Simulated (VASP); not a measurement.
A run of VASP 6.6.1 is set up as follows.

The input POSCAR:

```
TaSb
1.0
    3.3896982771     -0.0005306657     -0.0000647631
    0.0000700076      3.4174542950     -0.0001462622
   -0.0000999519     -0.0009242581      3.3887610966
Sb Ta
1 1
Direct
    0.9952294784      0.9980602560      1.0160737066
    0.4952315216      0.4980607440      0.5160712934
```

INCAR.step1

```
SYSTEM = TaSb
PREC = Accurate
ENCUT = 520
ISMEAR = 0
SIGMA = 0.1315
LREAL = .FALSE.
LASPH = .TRUE.
NELM = 80
NBANDS = 15
GGA = PE
ALGO = Normal
EDIFF = 1E-4
LWAVE = .TRUE.
LCHARG = .FALSE.
```

The input INCAR.step2:

```
SYSTEM = TaSb
PREC = Accurate
ENCUT = 520
EDIFF = 1E-6
ISMEAR = 0
SIGMA = 0.1315
LREAL = .FALSE.
LASPH = .TRUE.
NELM = 80
ALGO = Normal
ISIF = 2
LWAVE = .FALSE.
LCHARG = .FALSE.
METAGGA = R2SCAN
LMIXTAU = .TRUE.
NBANDS = 15
ISTART = 1
```

KPOINTS

```
Automatic mesh
0
Gamma
  5 5 5
  0.5 0 0.5
```

Potentials or basis: VASP PAW PBE potentials, release 64 (Sb, Ta_pv).

Command:

```console
$ cat potpaw_PBE.64/Sb/POTCAR potpaw_PBE.64/Ta_pv/POTCAR > POTCAR
$ cp INCAR.step1 INCAR
$ mpirun -np 1 vasp_std > vasp.out
$ cp INCAR.step2 INCAR
$ mpirun -np 1 vasp_std > vasp.out
```

Q: Estimate the pressure.

A: 0.4 GPa.

Q: Estimate the band gap on the k mesh.

A: None (metal or under the smearing width).

Stress tensor (GPa, compression positive):
```
0.37 0.01 0.01
0.01 0.46 0.02
0.01 0.02 0.39
```

Caveat: the k mesh is coarse (spacing up to 0.37 Å⁻¹), so the values aren't converged; the PAW data sets were made with another functional, which shifts forces and pressure a little. The run has no spin-orbit coupling, so splittings on Sb, Ta are missing.

The r2SCAN single point behind this (2 atoms in its input) took 2.1 min on one MPI rank of AMD EPYC 7R13 (Zen 3). The host was shared, so the time is rough.
